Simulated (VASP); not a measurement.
VASP runs on VN (rock salt) share one base input (PBE GGA, plane waves, VASP's PBE PAW potentials (set 64)) and change the settings named in each case.

### KPOINTS
```
kpoints
0
Gamma
13 13 13
0 0 0
```

File POSCAR:
```
VN
1
    0.0000000000     2.0700000000     2.0700000000
    2.0700000000     0.0000000000     2.0700000000
    2.0700000000     2.0700000000     0.0000000000
V N
1 1
Direct
  0.0000000000   0.0000000000   0.0000000000
  0.5000000000   0.5000000000   0.5000000000
```

INCAR:
```
! general
SYSTEM =VN
PREC   =Accurate
ENCUT  =700
LREAL  =F   ! projection in real space or not
LASPH  =T

! electronic loop
EDIFF  =1E-7
NELM   =100
ALGO   =Normal
LMAXMIX=4

! smearing
ISMEAR =1   ! Methfessel-Paxton
SIGMA  =0.1   ! width (eV)

! functional
GGA    =PE   ! PBE

! ions
ISIF   =2

! output
LWAVE  =F
LCHARG =F
```

POTCAR, in this order: V_sv N (PBE.64 set). Program: vasp_std.

```
change                               E(σ→0) (eV/atom)  pressure (GPa)  −TS (eV)  electronic steps
-----------------------------------  ----------------  --------------  --------  ----------------
base run                                      -9.6527           -4.76    0.0011                15
NBANDS = 10, NEDOS = 601                          ___             ___       ___                59
NBANDS = 11, NEDOS = 601                      -9.6512           -4.70    0.0011                16
NBANDS = 13, NEDOS = 601                      -9.6527           -4.76    0.0011                15
NBANDS = 17, NEDOS = 601                      -9.6527           -4.75    0.0011                15
NBANDS = 25, NEDOS = 601                      -9.6527           -4.74    0.0011                14
NBANDS = 41, NEDOS = 601                      -9.6527           -4.75    0.0011                15
NBANDS = 73, NEDOS = 601                      -9.6527           -4.74    0.0011                14
NBANDS = 137, NEDOS = 601 (crashed)                 -               -         -                22
```

Question: Some entries are withheld; supply them.

Answer: 
- NBANDS = 10, NEDOS = 601, E(σ→0) (eV/atom): -9.6291
- NBANDS = 10, NEDOS = 601, pressure (GPa): -3.84
- NBANDS = 10, NEDOS = 601, −TS (eV): 0.0003

Gaps are read on the run's mesh, which can miss a band edge.

Left out are runs that ran out of time, are held back, or changed the cell or the kind of run, fixed moments of cells without a moment, rows past the twelfth, gaps on odd meshes, pressures of charged cells and columns that move by less than the noise.

The compound is VN in the rock salt structure, which distorts at low temperature. The cell was not relaxed at this level. The run is not spin-polarised, so no magnetic state was tried. NBANDS = 10 and 11 are too few bands for this metal, so those energies come out too high; from NBANDS = 13 on the energy agrees with the base run.
